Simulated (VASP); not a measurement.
Consider the following.

```xyz
6
Lattice="4.0712 0.0000 0.0000 0.0000 4.0712 0.0000 0.0000 0.0000 5.8167" Properties=species:S:1:pos:R:3 pbc="T T T"
La     2.0356     0.0000     4.1628
La     0.0000     2.0356     1.6539
O      0.0000     0.0000     2.9083
O      2.0356     2.0356     2.9083
F      2.0356     2.0356     0.0000
F      0.0000     0.0000     0.0000
```

All values below come from r2SCAN meta-GGA, VASP's PBE PAW potentials (set 64) (plane waves; VASP 6.6.1). Run with 520 eV cut-off, 6×6×5 Γ-centred mesh, tetrahedra with Blöchl corrections, potentials La O F.

After the self-consistent steps, the same run also computes the bands along a high-symmetry path of nine segments with 6 k-points each, and this counts towards its time.

Problem. The job: LaOF (space group P4/nmm), 6 atoms, r2SCAN, static run, 520 eV, 6×6×5 Γ-centred mesh. Roughly how much core time does it take on a busy server core?

Solution. About 20 core-minutes (one run on a shared machine, a rough figure). It had 30 irreducible k-points on the mesh besides those of the band path, 28 bands, up to 2614 plane waves and 25 electronic steps.

The structure comes from a computed database's LaOF entry (P4/nmm); how it stands against other phases isn't given here. It was relaxed first.
